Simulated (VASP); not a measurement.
# SnS: convergence, self-consistent run

SnS, molecule in box, 2 atoms in the cell. AM05; PAW potentials S, Sn_d (PBE set). VASP 6.6.1.

Wanted: energy within 1 meV/atom.

What the run is for: comparing ways to reach the ground state; Accuracy asked: standard.

POSCAR:
```
SnS
1.0
    9.0000000000      0.0000000000      0.0000000000
    0.0000000000      9.0000000000      0.0000000000
    0.0000000000      0.0000000000     12.0000000000
S Sn
1 1
Direct
    0.5014444400      0.5023333300      0.4107905800
    0.5014444400      0.5023333300      0.5948760800
```

## Way to the ground state (with a PBE run first, the time holds both)

| Way to the ground state (with a PBE run first, the time holds both) | Energy less reference (meV/atom) | Time (s) |
|---|---|---|
| plain run (ALGO Normal) | crashed | 125 |
| PBE orbitals, then all bands at once (ALGO All, ISEARCH 1) | 0.0 | 266 |
| PBE orbitals, then ALGO Normal | crashed | 488 |
| ALGO Fast | no result | 466 |
| all bands at once from scratch | 0.0 | 287 |
| PBE orbitals, then damped steps (TIME 0.2) | 0.0 | 234 |
| PBE orbitals, then damped steps (TIME 0.5) | 0.0 | 153 |

Chosen: PBE orbitals, then damped steps (TIME 0.5), the fastest of those that stay within the tolerance.

VASP's message at the runs that stop: ERROR FEXCP: supplied Exchange-correletion table is too small, maximal index : 3870.

VASP's message at the runs that stop: EDDAV: Call to ZHEGV failed. Returncode = 11 2 16.

## The input

INCAR.step1:
```
ALGO     = Normal         # electronic algorithm
EDIFF    = 1E-5           # SCF threshold, eV
EFERMI   = MIDGAP       
ENCUT    = 400            # plane-wave cutoff, eV
GGA      = PE             # functional
GGA_COMPAT= F            
ISIF     = 0              # what is computed and relaxed
ISMEAR   = 0              # smearing method
LASPH    = T              # aspherical terms in the spheres
LCHARG   = T              # write CHGCAR
LREAL    = F              # projectors in reciprocal space
LWAVE    = T              # write WAVECAR
NELM     = 100            # most SCF steps
NELMDL   = -8           
PREC     = Accurate       # precision mode
SIGMA    = 0.03           # smearing width, eV
```

INCAR.step2, as INCAR.step1 but for:
```
- ALGO = Normal
- EDIFF = 1E-5
- GGA = PE
- LCHARG = T
- LWAVE = T
+ ALGO = Damped
+ EDIFF = 1E-6
+ GGA = AM
+ ISTART = 1
+ LCHARG = F
+ LWAVE = F
+ TIME = 0.5
```

KPOINTS:
```
k-points
0
Gamma
  1 1 1
```

Commands (each step's output is kept before the next begins):
```
cat potpaw_PBE.64/S/POTCAR potpaw_PBE.64/Sn_d/POTCAR > POTCAR
cp INCAR.step1 INCAR
mpirun -np 1 vasp_gam > vasp.out
cp INCAR.step2 INCAR
mpirun -np 1 vasp_gam > vasp.out
```

The chosen input took VASP 6.6.1 153 s on 1 core (Intel Xeon Platinum 8375C @ 2.90GHz (Ice Lake)), a shared host.
